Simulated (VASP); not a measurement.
Here is the system:

```xyz
3
Lattice="1.7732 -3.0713 0.0000 1.7732 3.0713 0.0000 0.0000 0.0000 6.2383" Properties=species:S:1:pos:R:3 pbc="T T T"
Ti     0.0000     0.0000     0.0000
Se     1.7732     1.0238     1.5216
Se     1.7732    -1.0238     4.7168
```

Calculation: SCAN meta-GGA, VASP's PBE PAW potentials (set 64) (plane waves; VASP). Settings: 520 eV cut-off, 11×11×6 Γ-centred mesh, tetrahedra with Blöchl corrections, potentials Ti_sv Se.

**Question.** Give the energies of bands 7 to 15 at the high-symmetry points, in eV from the Fermi level.

**Answer.** 
```csv
band,Γ,M,K,A,L,H
7,-5.42,-5.40,-4.45,-4.19,-5.46,-4.44
8,-2.67,-4.13,-4.21,-2.64,-4.67,-4.44
9,-2.67,-2.98,-4.21,-2.64,-2.97,-4.14
10,-0.32,-2.73,-2.76,-2.55,-2.79,-3.21
11,0.24,-2.66,-2.76,0.11,-1.61,-2.42
12,0.24,-1.56,-2.72,0.11,-1.32,-2.42
13,0.42,0.10,1.11,0.41,-0.10,1.12
14,0.42,1.34,1.60,0.41,1.33,1.33
15,0.73,1.75,1.60,1.24,1.72,1.33
```

It has no gap at this level: it comes out as a metal or semimetal.

The compound is TiSe2 in the 1T layered structure. It was relaxed first.
